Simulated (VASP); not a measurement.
Energy against volume of NbN (rock salt). Calculation: revPBE GGA, VASP's PBE PAW potentials (set 64) (plane waves; VASP 6.6.1). Run with 520 eV cut-off, 14×14×14 Γ-centred mesh, first-order Methfessel-Paxton smearing of 0.10 eV, potentials Nb_sv N.

```tsv
V (Å³/atom)	E (eV/atom)
10.562	-9.82459
10.889	-9.83493
11.215	-9.82699
11.542	-9.80348
```

### Question
Fit these four points and predict the energy of the run at 10.235 Å³/atom.

### Answer
A cubic in V^(−2/3), the third-order Birch-Murnaghan form, passes through the four points with V0 = 10.90 Å³/atom and B0 = 297 GPa, and gives -9.7927 eV/atom there. The run gave -9.7927 eV/atom, -0.0 meV/atom from the fit; all five points give B0 = 297 GPa.

The compound is NbN in the rock salt structure, the cubic δ form, which competes with hexagonal ones. It was relaxed first.
